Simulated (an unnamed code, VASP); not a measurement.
# SnO in two plane-wave programs, part 2 of 2

One calculation is typed for both programs; each brings its own data sets. How far apart do they land? The cell is generated by rule, not measured, and may not be a known phase. The cell is taken from a series of runs on this material, whose earlier steps may have relaxed, scaled, displaced or heated it; both programs get it as it stands.

VASP 6.6.1 and the unnamed code.

So far. Step 5 (VASP: single point, PBEsol, pair 2): The run ends at a pressure of 0.05 GPa, with forces up to 0.33 eV/Å.

The structure was built from a prototype and need not be the compound's stable phase.

## (6) the unnamed code: single point, PBEsol, pair 2

Level of this step: the unnamed code beside VASP: Kohn-Sham DFT, plane waves, PBEsol (unnamed code).

The same cell, functional, mesh and smearing now go to the unnamed code, which takes its cutoff from its data sets.

The cell is taken from a series of runs on this material, whose earlier steps may have relaxed, scaled, displaced or heated it; both programs get it as it stands.

Input file input.yaml:

```yaml
crystal:
  lattice:
    - [3.0805550157, 0.0, 0.0]
    - [0.0, 3.0805550157, 0.0]
    - [0.0, 0.0, 3.0805550157]
  atoms:
    - { symbol: Sn, position: [0.0, 0.003499988, 0.0] }
    - { symbol: O, position: [0.5, 0.4740306537, 0.5] }
kpoints:
  mp_grid: { grid: [12, 12, 12] }
hamiltonian:
  xc: pbesol
scf:
  occupations: { method: methfessel_paxton, width: 0.15 }
output:
  forces: true
  stress: true
  eigenvalues: true
```

Started as:

```console
> dft run input.yaml --threads 4 --pin off --max-ram 7168MiB --backend cpu --events-out ev --progress --plain --runs-dir out
```

Numbers of over 12 decimals in the logs are rounded to 6 here.

The log of the run:

```text
[...]
Crystal: 2 atoms, lattice volume = 29.234 Å³
Basis set: ecut = 420 eV, 587 PW (Γ), exchange–correlation on 48×48×48 points (8 copies of the dense FFT grid, shifted against one another)
Bands: 14, of which v1, the nominal top of the filled ones, is band 10 counted from 1 (9 counted from 0)
Symmetry: 8 space group operations
[...]
k-points: 196 of 1728 (time reversal used)
[...]
--- Band table (eV; the first three rows and the last of 196) ---
  k-point 0: bands = [... 6 lower, 4.4731, 9.2608, 9.2608, 9.2909, 19.5632, 19.9614, 20.2504, 20.2504]
  k-point 1: bands = [... 6 lower, 4.3672, 9.2899, 9.3096, 9.3409, 18.5188, 19.6720, 20.2034, 20.5678]
  k-point 2: bands = [... 6 lower, 4.0725, 9.3944, 9.4452, 9.4807, 16.9773, 19.7502, 20.0601, 20.6138]
  k-point 195: bands = [... 6 lower, 8.3903, 8.3903, 8.4433, 10.8740, 11.8265, 11.8805, 11.8805, 24.4709]
[key lines of the parts left out:]
SCF converged after 6 iterations
Free energy (F): -6509.232757 eV
Fermi energy:    12.053890 eV
P = ⅓ Tr σ = 0.0948 GPa (0.948 kbar)
```

Elapsed: 1.6 s, on 4 threads of Arm Neoverse V2, shared host.

The run ends at a pressure of 0.09 GPa, with forces up to 0.33 eV/Å.

## (7) Side by side

Compared:

```csv
quantity,unnamed code,VASP,difference
pressure (GPa),0.09,0.05,+0.05
```

Forces (eV/Å; atoms numbered as in POSCAR):

```csv
atom,"unnamed code x, y, z","VASP x, y, z"
Sn1,"0.000, 0.332, 0.000","0.000, 0.325, 0.000"
O2,"0.000, -0.332, 0.000","0.000, -0.325, 0.000"
```

The forces differ by 4.0 meV/Å r.m.s., which is 2.1 % of the r.m.s. force of 0.188 eV/Å (both taken over all components).

## (8) VASP: single point, PBEsol, pair 3

A single point takes one fixed geometry, so differences don't come from the geometry; what else differs is listed under the comparison.

Input file INCAR:

```
SYSTEM = SnO
PREC = Accurate
ENCUT = 600
EDIFF = 1E-06
NELM = 120
ISMEAR = 1
SIGMA = 0.15
LREAL = .FALSE.
ALGO = Normal
GGA = PS
NBANDS = 16
LORBIT = 11
LWAVE = .FALSE.
LCHARG = .FALSE.
ISIF = 2
LASPH = .TRUE.
GGA_COMPAT = .FALSE.
```

Input file POSCAR:

```
SnO
1.0
    3.0805550157      0.0000000000      0.0000000000
    0.0000000000      3.0805550157      0.0000000000
    0.0000000000      0.0000000000      3.0805550157
Sn O
1 1
Direct
    0.0000000000      0.0061249789      0.0000000000
    0.5000000000      0.4545536440      0.5000000000
```

Input file KPOINTS:

```
Automatic mesh
0
Gamma
12 12 12
0 0 0
```

PAW data sets: Sn_d and O (PBE family, release 64).

Started as:

```console
> mpirun -np 1 vasp_std
```

The log of the run:

```text
[... set-up lines as in an earlier step ...]
 entering main loop
       N       E                     dE             d eps       ncg     rms          rms(c)
DAV:   1     0.147746794130E+03    0.14775E+03   -0.11400E+04  6528   0.214E+03
DAV:   2    -0.429692902034E+00   -0.14818E+03   -0.14216E+03  7216   0.444E+02
DAV:   3    -0.120495510200E+02   -0.11620E+02   -0.11562E+02  7200   0.103E+02
DAV:   4    -0.122735577189E+02   -0.22401E+00   -0.22397E+00  7728   0.152E+01
[...]
DAV:  11    -0.106809456528E+02    0.63118E-05   -0.10117E-04  8216   0.175E-01    0.193E-02
DAV:  12    -0.106809398168E+02    0.58360E-05   -0.16829E-05  8320   0.527E-02    0.282E-03
DAV:  13    -0.106809399256E+02   -0.10879E-06   -0.14025E-06  4440   0.113E-02
   1 F= -.10680940E+02 E0= -.10680879E+02  d E =-.181958E-03
```

Parts of OUTCAR (step 8):

```text
  Total        0.0056594      0.1230650      0.0056594      0.0000000      0.0000000      0.0000000
  in kB        0.3101667      6.7446306      0.3101667      0.0000000      0.0000000      0.0000000
  external PRESSURE =       2.4549880 kB  Pullay stress =       0.0000000 kB

 POSITION                                       TOTAL-FORCE (eV/Angst)
 -----------------------------------------------------------------------------------
      0.00000      0.01887      0.00000        -0.000000      0.540185      0.000000
      1.54028      1.40028      1.54028         0.000000     -0.540185     -0.000000
 -----------------------------------------------------------------------------------
    total drift:                               -0.000000      0.000634      0.000002

  FREE ENERGIE OF THE ION-ELECTRON SYSTEM (eV)
  ---------------------------------------------------
  free  energy   TOTEN  =       -10.6809399256 eV

  energy  without entropy=      -10.6807579677  energy(sigma->0) =      -10.68087927

[... 2 parts as in an earlier step ...]

[... 1 further part left out ...]
[key lines of the parts left out:]
E-fermi :   8.6756
```

The run ends at a pressure of 0.25 GPa, with forces up to 0.54 eV/Å.

## (9) the unnamed code: single point, PBEsol, pair 3

The same cell, functional, mesh and smearing now go to the unnamed code, which takes its cutoff from its data sets.

The cell is taken from a series of runs on this material, whose earlier steps may have relaxed, scaled, displaced or heated it; both programs get it as it stands.

input.yaml, the sections that differ from step 6:

```yaml
crystal:
  lattice:
    - [3.0805550157, 0.0, 0.0]
    - [0.0, 3.0805550157, 0.0]
    - [0.0, 0.0, 3.0805550157]
  atoms:
    - { symbol: Sn, position: [0.0, 0.0061249789, 0.0] }
    - { symbol: O, position: [0.5, 0.454553644, 0.5] }
# kpoints, hamiltonian, scf, output: as in step 6
```

Started as:

```console
> dft run input.yaml --threads 4 --pin off --max-ram 7168MiB --backend cpu --events-out ev --progress --plain --runs-dir out
```

The log of the run:

```text
[...]
Crystal: 2 atoms, lattice volume = 29.234 Å³
Basis set: ecut = 420 eV, 587 PW (Γ), exchange–correlation on 48×48×48 points (8 copies of the dense FFT grid, shifted against one another)
Bands: 14, of which v1, the nominal top of the filled ones, is band 10 counted from 1 (9 counted from 0)
Symmetry: 8 space group operations
[...]
k-points: 196 of 1728 (time reversal used)
[...]
--- Band table (eV; the first three rows and the last of 196) ---
  k-point 0: bands = [... 6 lower, 4.4932, 9.2203, 9.2203, 9.3112, 19.2019, 19.9582, 20.2784, 20.2784]
  k-point 1: bands = [... 6 lower, 4.3844, 9.2502, 9.2693, 9.3605, 18.5097, 19.3696, 20.2288, 20.8660]
  k-point 2: bands = [... 6 lower, 4.0819, 9.3536, 9.4055, 9.5021, 16.9987, 19.4705, 20.0788, 20.9269]
  k-point 195: bands = [... 6 lower, 8.2869, 8.2869, 8.4440, 10.8677, 11.8367, 11.9975, 11.9975, 24.4208]
[key lines of the parts left out:]
SCF converged after 6 iterations
Free energy (F): -6509.263058 eV
Fermi energy:    12.064512 eV
P = ⅓ Tr σ = 0.2868 GPa (2.868 kbar)
```

Wall time 1.7 s (4 threads of Arm Neoverse V2, shared host).

The run ends at a pressure of 0.29 GPa, with forces up to 0.55 eV/Å.

## (10) Side by side

Compared:

```csv
quantity,unnamed code,VASP,difference
pressure (GPa),0.29,0.25,+0.04
```

Forces (eV/Å; atoms numbered as in POSCAR):

```csv
atom,"unnamed code x, y, z","VASP x, y, z"
Sn1,"0.000, 0.552, 0.000","0.000, 0.540, 0.000"
O2,"0.000, -0.552, 0.000","0.000, -0.540, 0.000"
```

The forces differ by 6.8 meV/Å r.m.s., which is 2.2 % of the r.m.s. force of 0.312 eV/Å (both taken over all components).

## (11) Outcome

| Item | Value |
| --- | --- |
| r.m.s. force difference (single point, PBEsol, pair 1) | 2.0 meV/Å |
| r.m.s. force difference (single point, PBEsol, pair 2) | 4.0 meV/Å |
| r.m.s. force difference (single point, PBEsol, pair 3) | 2.2 % of the r.m.s. force |

**Reading.** The r.m.s. force difference is 2.2 % of the r.m.s. force (single point, PBEsol, pair 3), within the 3 % picked in this series as the mark of a large difference. 4 further pairs of this series are not shown here. Such differences can come from data sets, numerical settings and the points named under the comparisons, not from the functional's error against experiment.

[Lines on the potential files, build, host, timing and source positions are cut from VASP's logs without a mark.]

[Logs are printed without paths, hosts, clocks, repeated set-up lines and the standing remarks that a program may print on its own settings, such as how far it seeks lower states.]

[Hosts, paths, dates, database ids (printed as entryN), source tags and the programs' standing remarks are cut or masked in the printed files.]

[VASP runs that did not converge can be left out without a line of their own.]
